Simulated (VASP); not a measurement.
# Mn in VASP: a series of runs, part 2 of 2

VASP 6.6.1.

**4. Single point, LDA, collinear spin, typed start**

This run uses another cell than the first one, of 96.87 Å³/atom, 0.860 times its volume.

INCAR

```
  PREC = Accurate
  ENCUT = 520
  EDIFF = 1E-6
  ISMEAR = -1
  SIGMA = 0.1
  LREAL = False
  LASPH = True
  NELM = 150
  ALGO = Normal
  ISIF = 2
  LWAVE = False
  LCHARG = False
  ISPIN = 2
  MAGMOM = 1.05
  LORBIT = 11
  LMAXMIX = 4
  NBANDS = 16
```

KPOINTS

```
regular mesh
0
Gamma
  9 9 1
```

POSCAR

```
Mn
1.0
    2.8265989200      0.0000000000      0.0000000000
   -1.4132994600      2.4479060700      0.0000000000
    0.0000000000      0.0000000000     14.0000000000
Mn
1
Direct
    0.0000000000      0.0000000000      0.5000000000
```

Potentials or basis: VASP PAW LDA potentials, release 64 (Mn_pv).

Started as:

```
cat potpaw_LDA.64/Mn_pv/POTCAR > POTCAR
mpirun -np 1 vasp_std > vasp.out
```

OUTCAR:

```text
PREC = Accurate
   ENCUT = 520
   EDIFF = 1E-6
   ISMEAR = -1
   LREAL = False
   LASPH = True
   NELM = 150
   ISIF = 2
   ISPIN = 2
   LORBIT = 11

 ion  position               nearest neighbor table
   1  0.000  0.000  0.500-

  LATTYP: Found a hexagonal cell.
 ALAT       =     2.8265989200
 C/A-ratio  =     4.9529488959

  Lattice vectors:

 A1 = (   2.8265989200,   0.0000000000,   0.0000000000)
 A2 = (  -1.4132994600,   2.4479060700,   0.0000000000)
 A3 = (   0.0000000000,   0.0000000000,  14.0000000000)

Analysis of symmetry for initial positions (statically):
=====================================================================
 Subroutine PRICEL returns:
 Original cell was already a primitive cell.

 Routine SETGRP: Setting up the symmetry group for a
 hexagonal supercell.

 Subroutine GETGRP returns: Found 24 space group operations
 (whereof 24 operations were pure point group operations)
 out of a pool of 24 trial point group operations.

The static configuration has the point symmetry D_6h.

Analysis of symmetry for dynamics (positions and initial velocities):
=====================================================================
 Subroutine PRICEL returns:
 Original cell was already a primitive cell.

 Routine SETGRP: Setting up the symmetry group for a
 hexagonal supercell.

 Subroutine GETGRP returns: Found 24 space group operations
 (whereof 24 operations were pure point group operations)
 out of a pool of 24 trial point group operations.

The dynamic configuration has the point symmetry D_6h.

Analysis of structural, dynamic, and magnetic symmetry:
=====================================================================
 Subroutine PRICEL returns:
 Original cell was already a primitive cell.

 Routine SETGRP: Setting up the symmetry group for a
 hexagonal supercell.

 Subroutine GETGRP returns: Found 24 space group operations
 (whereof 24 operations were pure point group operations)
 out of a pool of 24 trial point group operations.

[... 126 lines left out ...]
  ---------------------------------------------------
  ext. energy  EPLUGINS =         0.00000000
  ---------------------------------------------------
  free energy    TOTEN  =        -7.22221703 eV

  energy without entropy =       -7.12899026  energy(sigma->0) =       -7.17560365

 E-fermi :  -2.1509     XC(G=0):  -3.2772

 val. band max:       -2.1651712961   @ k =   0.3333   0.0000   0.0000
 cond. band min:      -2.0604361667   @ k =   0.2222   0.2222   0.0000
 fundamental gap:      0.1047351294
 Fermi energy:        -2.1509112318

 spin component 1

 k-point     1 :       0.0000    0.0000    0.0000
  band No.  band energies     occupation
      1     -51.5452      1.00000
      2     -51.1699      1.00000
      3     -51.1699      1.00000
      4      -7.7169      1.00000
      5      -4.7671      1.00000
      6      -4.2588      1.00000
[... 204 lines left out ...]
      2     -51.2756      1.00000
      3     -51.2756      1.00000
      4      -4.5746      1.00000
      5      -4.5746      1.00000
      6      -4.5436      1.00000
[... 8 lines left out ...]
     15       9.3681      0.00000
     16       9.3681      0.00000
 Fermi energy:        -2.1509112318

 spin component 2

 k-point     1 :       0.0000    0.0000    0.0000
  band No.  band energies     occupation
      1     -47.7840      1.00000
      2     -47.6814      1.00000
      3     -47.6814      1.00000
      4      -6.5869      1.00000
      5      -2.0008      0.18227
      6      -1.7749      0.02275
[... 205 lines left out ...]
      3     -47.7588      1.00000
      4      -2.1754      0.56080
      5      -2.1753      0.56079
      6      -1.5905      0.00367
[... 8 lines left out ...]
     15       9.5471      0.00000
     16       9.5471      0.00000

------------------------ aborting loop because EDIFF is reached ----------------------------------------

  FORCE on cell =-STRESS in cart. coord.  units (eV):
  Direction    XX          YY          ZZ          XY          YZ          ZX
  --------------------------------------------------------------------------------------
  -------------------------------------------------------------------------------------
  Total       -2.2563369     -2.2563362     -0.0057430      0.0000000     -0.0000000      0.0000000
  in kB      -37.3187899    -37.3187777     -0.0949863      0.0000000     -0.0000000      0.0000000
  external PRESSURE =     -24.9108513 kB  Pullay stress =       0.0000000 kB

 VOLUME and BASIS-vectors are now :
 -----------------------------------------------------------------------------
  energy-cutoff  :      520.00
  volume of cell :       96.87
      direct lattice vectors                 reciprocal lattice vectors
     2.826598920  0.000000000  0.000000000     0.353782064  0.204256203  0.000000000
    -1.413299460  2.447906070  0.000000000     0.000000000  0.408512407  0.000000000
     0.000000000  0.000000000 14.000000000     0.000000000  0.000000000  0.071428571

 POSITION                                       TOTAL-FORCE (eV/Angst)
 -----------------------------------------------------------------------------------
      0.00000      0.00000      7.00000         0.000000      0.000000      0.000000
 -----------------------------------------------------------------------------------
    total drift:                                0.000000      0.000000      0.000000

  FREE ENERGIE OF THE ION-ELECTRON SYSTEM (eV)
  ---------------------------------------------------
  free  energy   TOTEN  =        -7.2222170265 eV

  energy  without entropy=       -7.1289902650  energy(sigma->0) =       -7.17560365

 total charge

# of ion       s       p       d       tot
------------------------------------------
    1        0.341   6.109   4.982  11.432

 magnetization (x)

# of ion       s       p       d       tot
------------------------------------------
    1        0.016   0.032   3.642   3.690
```

OSZICAR:

```text
N       E                     dE             d eps       ncg     rms          rms(c)
DAV:   1     0.537070761036E+02    0.53707E+02   -0.73423E+03   960   0.623E+02
DAV:   2    -0.583054621869E+01   -0.59538E+02   -0.55568E+02   872   0.169E+02
[... 19 lines left out ...]
DAV:  22    -0.722219079437E+01   -0.23491E-04   -0.38246E-07   680   0.464E-03    0.325E-03
DAV:  23    -0.722220910196E+01   -0.18308E-04   -0.19562E-07   680   0.212E-03    0.109E-03
DAV:  24    -0.722221433575E+01   -0.52338E-05   -0.57274E-08   632   0.126E-03    0.973E-04
DAV:  25    -0.722221571204E+01   -0.13763E-05   -0.13005E-08   584   0.483E-04    0.671E-04
DAV:  26    -0.722221688825E+01   -0.11762E-05   -0.20256E-08   632   0.673E-04    0.402E-04
DAV:  27    -0.722221702648E+01   -0.13823E-06   -0.18603E-09   648   0.233E-04
   1 F= -.72222170E+01 E0= -.71756036E+01  d E =-.932268E-01  mag=     4.0632
```

stdout:

```text
POSCAR found type information on POSCAR Mn
 POSCAR found :  1 types and       1 ions
 scaLAPACK will be used
 LDA part: xc-table for (Slater(with rela. corr.)+CA(PZ))
 , standard interpolation
 POSCAR, INCAR and KPOINTS ok, starting setup
 FFT: planning ... GRIDC
 FFT: planning ... GRID_SOFT
 FFT: planning ... GRID
 WAVECAR not read
 entering main loop
```

Run time: 66 s. Hardware: 1 thread of AMD EPYC 7R13 (Zen 3), shared host; peak memory 0.18 GiB.

What came out:

| Property | Result |
| --- | --- |
| Free energy | -7.2222 eV |
| Band gap on the k mesh | none (metal or under the smearing width) |
| Net moment | 4.06 μB per cell |
| Site moments | Mn +3.69 μB |
| Valence electrons inside the program's atomic spheres | Mn 11.43 |

Levels at points of the mesh, in eV from the Fermi level:
Spin up:
```tsv
k point	band 6	band 7	band 8	band 9	band 10	band 11
(0.00, 0.00, 0.00)	-2.11	-2.11	-1.40	-1.40	-0.31	3.46
```
Spin down:
```tsv
k point	band 2	band 3	band 4	band 5	band 6	band 7
(0.00, 0.00, 0.00)	-45.53	-45.53	-4.44	0.15	0.38	0.83
```

**5. Single point, LDA, collinear spin, typed start**

INCAR

```
ALGO = Normal ; EDIFF = 1E-6
ENCUT = 520 ; ISIF = 2
ISMEAR = -1 ; ISPIN = 2
LASPH = True ; LCHARG = False
LMAXMIX = 4 ; LORBIT = 11
LREAL = False ; LWAVE = False
MAGMOM = 1.05 ; NBANDS = 16
NELM = 150 ; PREC = Accurate
SIGMA = 0.1
```

KPOINTS

```
k-points
0
Gamma
  9 9 1
```

POSCAR

```
Mn
1.0
    3.0480000000      0.0000000000      0.0000000000
   -1.5240000000      2.6396450000      0.0000000000
    0.0000000000      0.0000000000     14.0000000000
Mn
1
Direct
    0.0000000000      0.0000000000      0.5000000000
```

Started as:

```
cat potpaw_LDA.64/Mn_pv/POTCAR > POTCAR
mpirun -np 1 vasp_std > vasp.out
```

Run time: 67 s. Hardware: 1 thread of AMD EPYC 7R13 (Zen 3), shared host; peak memory 0.18 GiB.

Results (log left out):

* Free energy: -6.8987 eV
* Band gap on the k mesh: none (metal or under the smearing width)
* Net moment: 4.53 μB per cell
* Site moments: Mn +4.06 μB
* Valence electrons inside the program's atomic spheres: Mn 11.33

Levels at points of the mesh, in eV from the Fermi level:
Spin up:
| k point | band 6 | band 7 | band 8 | band 9 | band 10 | band 11 | band 12 | band 13 |
| --- | --- | --- | --- | --- | --- | --- | --- | --- |
| (0.00, 0.00, 0.00) | -2.49 | -2.49 | -2.14 | -2.14 | -0.20 | 3.26 | 4.41 | 4.81 |
Spin down:
```tsv
k point	band 1	band 2	band 3	band 4	band 5	band 6	band 7	band 8
(0.00, 0.00, 0.00)	-45.92	-45.70	-45.70	-4.00	0.20	0.50	0.79	0.79
```

**6. The runs side by side**

```tsv
spin	cell	gap on the mesh (eV)	moment (μB)
off	P6/mmm, 112.64 Å³/atom	none	-
collinear, typed start	P6/mmm, 96.87 Å³/atom	none	4.06
collinear, typed start	P6/mmm, 112.64 Å³/atom	none	4.53
```

Alike in all rows: task single point; level LDA; potentials or basis VASP PAW LDA potentials, release 64 (Mn_pv); k mesh 9 × 9 × 1; cutoff (eV) 520; smearing fermi-dirac 0.1 eV.

Every run on the cell as given and a fine mesh finds a metal.

Total energies depend on the potentials used, so only differences within one code and one set of settings carry meaning.
